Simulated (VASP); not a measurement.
These are PBE GGA, VASP's PBE PAW potentials (set 64) (plane waves; VASP) values and carry that method's errors.

VASP ran on this input.

### KPOINTS
```
Automatic mesh
0
Gamma
12 12 3
0 0 0
```

**POSCAR**
```
MoS2
1
    1.4970303327    -2.5929295663     0.0000000000
    1.4970303327     2.5929295663     0.0000000000
    0.0000000000     0.0000000000    10.8756780841
Mo S
2 4
Direct
  0.3333330000   0.6666670000   0.2500000000
  0.6666670000   0.3333330000   0.7500000000
  0.3333330000   0.6666670000   0.8950865326
  0.6666670000   0.3333330000   0.3950865326
  0.6666670000   0.3333330000   0.1049134674
  0.3333330000   0.6666670000   0.6049134674
```

**INCAR**
```
! general
SYSTEM =MoS2
PREC   =Accurate
ENCUT  =500   ! plane-wave cut-off (eV)
LREAL  =.FALSE.   ! projection in real space or not
LASPH  =.TRUE.

! electronic loop
EDIFF  =1E-6
NELM   =100   ! most electronic steps
ALGO   =Normal   ! blocked Davidson
LMAXMIX=4   ! l cut-off of mixed one-centre charges

! smearing
ISMEAR =1
SIGMA  =0.1   ! width (eV)

! functional
GGA    =PE   ! PBE

! ions
IBRION =2
NSW    =40
ISIF   =3
EDIFFG =-0.02
PSTRESS=450

! output
LWAVE  =.FALSE.
LCHARG =.FALSE.
```

POTCAR, in this order: Mo_sv S (PBE.64 set). Program: vasp_std.

The resulting files:

OSZICAR:
```
...
DAV:  16    -0.418191526717E+02    0.39468E-06   -0.13498E-06  1971   0.639E-03
   1 F= -.18104892E+02 E0= -.18104793E+02  d E =-.181049E+02
       N       E                     dE             d eps       ncg     rms          rms(c)
DAV:   1    -0.508848582947E+02   -0.90657E+01   -0.43541E+02  2517   0.174E+02    0.805E+01
DAV:   2    -0.378168700419E+02    0.13068E+02   -0.49551E+01  2542   0.571E+01    0.134E+01
DAV:   3    -0.359772254455E+02    0.18396E+01   -0.48050E+00  2532   0.135E+01    0.515E+00
DAV:   4    -0.357193833323E+02    0.25784E+00   -0.10893E+00  2714   0.739E+00    0.622E+00
DAV:   5    -0.356880073723E+02    0.31376E-01   -0.10125E-01  2739   0.213E+00    0.339E+00
DAV:   6    -0.356826012728E+02    0.54061E-02   -0.57584E-02  2772   0.137E+00    0.413E-01
DAV:   7    -0.356819627066E+02    0.63857E-03   -0.97188E-03  2822   0.703E-01    0.155E-01
DAV:   8    -0.356818494520E+02    0.11325E-03   -0.61386E-04  2810   0.161E-01    0.981E-02
DAV:   9    -0.356818623871E+02   -0.12935E-04   -0.32708E-05  2787   0.374E-02    0.320E-02
DAV:  10    -0.356818594801E+02    0.29070E-05   -0.16372E-05  2856   0.259E-02    0.133E-02
DAV:  11    -0.356818592458E+02    0.23428E-06   -0.43304E-07  1753   0.449E-03
   2 F= -.16244703E+02 E0= -.16244175E+02  d E =0.186019E+01
       N       E                     dE             d eps       ncg     rms          rms(c)
DAV:   1    -0.514652100059E+02   -0.15783E+02   -0.27697E+02  2482   0.145E+02    0.371E+01
DAV:   2    -0.443986868379E+02    0.70665E+01   -0.88490E+01  2649   0.625E+01    0.167E+01
DAV:   3    -0.412279454373E+02    0.31707E+01   -0.20833E+01  2601   0.216E+01    0.109E+01
DAV:   4    -0.410600043562E+02    0.16794E+00   -0.18709E+00  2535   0.821E+00    0.340E+00
DAV:   5    -0.409549394369E+02    0.10506E+00   -0.53565E-01  2674   0.448E+00    0.178E+00
DAV:   6    -0.409592261067E+02   -0.42867E-02   -0.46256E-02  2769   0.129E+00    0.589E-01
DAV:   7    -0.409609236717E+02   -0.16976E-02   -0.40592E-03  2721   0.334E-01    0.345E-01
DAV:   8    -0.409608628680E+02    0.60804E-04   -0.12329E-03  2907   0.193E-01    0.233E-01
DAV:   9    -0.409608658660E+02   -0.29980E-05   -0.16897E-04  2843   0.615E-02    0.985E-02
DAV:  10    -0.409608637170E+02    0.21490E-05   -0.15940E-05  2517   0.237E-02    0.450E-02
DAV:  11    -0.409608666694E+02   -0.29524E-05   -0.23091E-06  1807   0.928E-03    0.359E-02
DAV:  12    -0.409608662396E+02    0.42984E-06   -0.14278E-06  1882   0.699E-03
   3 F= -.18301761E+02 E0= -.18301705E+02  d E =-.196870E+00
       N       E                     dE             d eps       ncg     rms          rms(c)
DAV:   1    -0.408983631081E+02    0.62504E-01   -0.10280E-01  2489   0.270E+00    0.944E-01
DAV:   2    -0.408953241227E+02    0.30390E-02   -0.19858E-02  2624   0.990E-01    0.245E-01
DAV:   3    -0.408946971522E+02    0.62697E-03   -0.43794E-03  2608   0.308E-01    0.126E-01
DAV:   4    -0.408945679987E+02    0.12915E-03   -0.64095E-04  2570   0.172E-01    0.472E-02
DAV:   5    -0.408945722974E+02   -0.42987E-05   -0.10121E-04  3004   0.595E-02    0.606E-02
DAV:   6    -0.408945799984E+02   -0.77011E-05   -0.37301E-05  2322   0.305E-02    0.135E-02
DAV:   7    -0.408945799025E+02    0.95982E-07   -0.65079E-06  2693   0.186E-02
   4 F= -.18302730E+02 E0= -.18302669E+02  d E =-.197838E+00
       N       E                     dE             d eps       ncg     rms          rms(c)
DAV:   1    -0.407025919128E+02    0.19199E+00   -0.97854E+00  2489   0.201E+01    0.319E+00
DAV:   2    -0.406064948368E+02    0.96097E-01   -0.70052E-01  2612   0.571E+00    0.191E+00
DAV:   3    -0.405883103907E+02    0.18184E-01   -0.45150E-02  2872   0.115E+00    0.112E+00
DAV:   4    -0.405828344881E+02    0.54759E-02   -0.18089E-02  2602   0.884E-01    0.938E-01
DAV:   5    -0.405820301349E+02    0.80435E-03   -0.48698E-03  2927   0.346E-01    0.173E-01
DAV:   6    -0.405819904546E+02    0.39680E-04   -0.92921E-04  2679   0.210E-01    0.490E-02
DAV:   7    -0.405819840833E+02    0.63713E-05   -0.63719E-05  2856   0.501E-02    0.177E-02
DAV:   8    -0.405819848788E+02   -0.79547E-06   -0.55424E-06  2389   0.124E-02
   5 F= -.18373234E+02 E0= -.18373182E+02  d E =-.705036E-01
       N       E                     dE             d eps       ncg     rms          rms(c)
DAV:   1    -0.405706283406E+02    0.11356E-01   -0.89072E-03  2510   0.610E-01    0.957E-02
DAV:   2    -0.405705366830E+02    0.91658E-04   -0.67211E-04  2684   0.177E-01    0.638E-02
DAV:   3    -0.405705192174E+02    0.17466E-04   -0.44073E-05  2874   0.352E-02    0.363E-02
DAV:   4    -0.405705137548E+02    0.54626E-05   -0.19170E-05  2664   0.286E-02    0.293E-02
DAV:   5    -0.405705145683E+02   -0.81347E-06   -0.38618E-06  2357   0.984E-03
   6 F= -.18373287E+02 E0= -.18373241E+02  d E =-.705565E-01
       N       E                     dE             d eps       ncg     rms          rms(c)
DAV:   1    -0.405338432284E+02    0.36671E-01   -0.19598E+00  2409   0.948E+00    0.156E+00
DAV:   2    -0.405058090149E+02    0.28034E-01   -0.30273E-01  2799   0.328E+00    0.125E+00
DAV:   3    -0.404973702271E+02    0.84388E-02   -0.28722E-02  2778   0.982E-01    0.389E-01
DAV:   4    -0.404951216958E+02    0.22485E-02   -0.94380E-03  2865   0.537E-01    0.188E-01
DAV:   5    -0.404950305266E+02    0.91169E-04   -0.49492E-04  2894   0.142E-01    0.105E-01
DAV:   6    -0.404950360022E+02   -0.54756E-05   -0.18301E-04  2997   0.729E-02    0.409E-02
DAV:   7    -0.404950336623E+02    0.23399E-05   -0.22257E-05  2804   0.281E-02    0.252E-02
DAV:   8    -0.404950329351E+02    0.72717E-06   -0.79431E-06  2494   0.159E-02
   7 F= -.18381369E+02 E0= -.18381494E+02  d E =-.808226E-02
       N       E                     dE             d eps       ncg     rms          rms(c)
DAV:   1    -0.404953941500E+02   -0.36049E-03   -0.39529E-05  2530   0.422E-02    0.808E-03
DAV:   2    -0.404953936469E+02    0.50315E-06   -0.57032E-06  2324   0.143E-02
   8 F= -.18381370E+02 E0= -.18381494E+02  d E =-.808308E-02
       N       E                     dE             d eps       ncg     rms          rms(c)
DAV:   1    -0.406327540568E+02   -0.13736E+00   -0.42270E-01  2419   0.531E+00    0.188E+00
DAV:   2    -0.406224545642E+02    0.10299E-01   -0.57472E-02  2599   0.172E+00    0.365E-01
DAV:   3    -0.406204058963E+02    0.20487E-02   -0.16029E-02  2651   0.589E-01    0.297E-01
DAV:   4    -0.406198196816E+02    0.58621E-03   -0.24373E-03  2655   0.324E-01    0.721E-02
DAV:   5    -0.406197854983E+02    0.34183E-04   -0.50468E-04  3024   0.135E-01    0.106E-01
DAV:   6    -0.406197667692E+02    0.18729E-04   -0.94965E-05  2743   0.514E-02    0.310E-02
DAV:   7    -0.406197615049E+02    0.52643E-05   -0.17496E-05  2699   0.293E-02    0.218E-02
DAV:   8    -0.406197602822E+02    0.12227E-05   -0.14134E-06  1689   0.686E-03    0.837E-03
DAV:   9    -0.406197601584E+02    0.12382E-06   -0.33200E-07  1388   0.337E-03
   9 F= -.18379759E+02 E0= -.18379853E+02  d E =0.161047E-02
       N       E                     dE             d eps       ncg     rms          rms(c)
DAV:   1    -0.405368228714E+02    0.82937E-01   -0.22279E-01  2426   0.385E+00    0.139E+00
DAV:   2    -0.405313388673E+02    0.54840E-02   -0.29674E-02  2606   0.124E+00    0.261E-01
DAV:   3    -0.405302816226E+02    0.10572E-02   -0.80506E-03  2665   0.421E-01    0.208E-01
DAV:   4    -0.405299880491E+02    0.29357E-03   -0.12583E-03  2656   0.233E-01    0.539E-02
DAV:   5    -0.405299847425E+02    0.33066E-05   -0.25832E-04  3043   0.971E-02    0.805E-02
DAV:   6    -0.405299935028E+02   -0.87603E-05   -0.52172E-05  2719   0.378E-02    0.227E-02
DAV:   7    -0.405299960793E+02   -0.25765E-05   -0.93764E-06  2673   0.214E-02    0.156E-02
DAV:   8    -0.405299968112E+02   -0.73188E-06   -0.74315E-07  1514   0.501E-03
  10 F= -.18381633E+02 E0= -.18381749E+02  d E =-.263593E-03
```

OUTCAR:
```
------------------------ aborting loop because EDIFF is reached ----------------------------------------
  FORCE on cell =-STRESS in cart. coord.  units (eV):
  Direction    XX          YY          ZZ          XY          YZ          ZX
  --------------------------------------------------------------------------------------
  Total       22.1741244     22.1740167     22.1360708      0.0000000      0.0000000      0.0000000
  in kB      450.5233995    450.5212112    449.7502440      0.0000000      0.0000000      0.0000000
  external PRESSURE =       0.2649516 kB  Pullay stress =     450.0000000 kB
  volume of cell :       78.86
      direct lattice vectors                 reciprocal lattice vectors
     1.464650415 -2.536842773  0.000000000     0.341378390 -0.197095384 -0.000000000
     1.464650415  2.536842773  0.000000000     0.341378390  0.197095384 -0.000000000
     0.000000000 -0.000000000 10.611632088    -0.000000000 -0.000000000  0.094236211
 POSITION                                       TOTAL-FORCE (eV/Angst)
 -----------------------------------------------------------------------------------
      1.46465      0.84562      2.65291         0.000000      0.000000      0.000000
      1.46465     -0.84562      7.95872        -0.000000     -0.000000      0.000000
      1.46465      0.84562      9.54322         0.000000      0.000000     -0.012887
      1.46465     -0.84562      4.23740        -0.000000      0.000000     -0.012887
      1.46465     -0.84562      1.06841         0.000000     -0.000000      0.012887
      1.46465      0.84562      6.37423         0.000000     -0.000000      0.012887
 -----------------------------------------------------------------------------------
    total drift:                                0.000000      0.001424     -0.000031
  FREE ENERGIE OF THE ION-ELECTRON SYSTEM (eV)
  ---------------------------------------------------
  free  energy   TOTEN  =       -40.5299968112 eV

  energy  without entropy=      -40.5303450422  energy(sigma->0) =      -40.53011289
  enthalpy is  TOTEN    =       -18.3816333443 eV   P V=       22.1483634669

 reached required accuracy - stopping structural energy minimisation
```
(Selected blocks of OUTCAR.)

**CONTCAR**
```
MoS2
   1.00000000000000
     1.4646504149370163   -2.5368427729634679    0.0000000000000000
     1.4646504149370163    2.5368427729634679    0.0000000000000000
     0.0000000000000000   -0.0000000000000000   10.6116320880009898
  Mo              S
     2     4
Direct
     0.3333330000000032    0.6666669999999968    0.2500000000000000
     0.6666669999999968    0.3333330000000032    0.7500000000000000
     0.3333330000000032    0.6666669999999968    0.8993168990566300
     0.6666669999999968    0.3333330000000032    0.3993168990566303
     0.6666669999999968    0.3333330000000032    0.1006831009433698
     0.3333330000000032    0.6666669999999968    0.6006831009433700
```

File OUTCAR:
```
 val. band max:       12.3439107657   @ k =   0.1667   0.1667   0.0000

 cond. band min:      12.4902808617   @ k =   0.0000   0.0000   0.0000


 Fermi energy:        12.3581860151

 k-point     1 :       0.0000    0.0000    0.0000
  band No.  band energies     occupation
      1     -49.2278      2.00000
      2     -49.2278      2.00000
      3     -23.5882      2.00000
      4     -23.5857      2.00000
      5     -23.0014      2.00000
      6     -23.0014      2.00000
      7     -23.0014      2.00000
      8     -23.0014      2.00000
      9      -4.9999      2.00000
     10      -4.0281      2.00000
     11      -3.2645      2.00000
     12      -1.4949      2.00000
     13       3.2645      2.00000
     14       6.1522      2.00000
     15       6.8667      2.00000
     16       8.7776      2.00000
     17       8.7777      2.00000
     18       8.8531      2.00000
     19       8.8531      2.00000
     20       9.8438      2.00000
     21      10.0041      2.00000
     22      10.0042      2.00000
     23      10.3470      2.00000
     24      10.3470      2.00000
     25      12.4903     -0.06842
     26      12.8292     -0.00000
     27      14.1811     -0.00000
     28      14.1811     -0.00000
     29      14.5516      0.00000
     30      14.5516      0.00000
     31      14.7095      0.00000

 k-point     2 :       0.0833    0.0000    0.0000
  band No.  band energies     occupation
      1     -49.2205      2.00000
      2     -49.2205      2.00000
      3     -23.5757      2.00000
      4     -23.5734      2.00000
      5     -23.0612      2.00000
      6     -23.0612      2.00000
      7     -23.0145      2.00000
      8     -23.0145      2.00000
      9      -4.8563      2.00000
     10      -3.9332      2.00000
     11      -3.1216      2.00000
     12      -1.4599      2.00000
     13       3.4275      2.00000
     14       6.3126      2.00000
     15       6.6804      2.00000
     16       8.4432      2.00000
     17       8.5690      2.00000
...
```

Energy and stress use the plane-wave basis of the starting cell. Without a dispersion term in the relaxation, distances and binding between the weakly bound layers, chains or molecules are unreliable, and so is what depends on them.

The compound is MoS2 in the 2H layered structure. This run relaxes it under an external pressure of 45 GPa. Symmetry was kept, so distortions that lower it aren't found, nor is the sliding of the layers to the 2Ha stacking that MoS2 takes at high pressure. The result is a metal: "val. band max" and "cond. band min" are here only the highest filled and lowest empty levels on the mesh, not the edges of a gap.
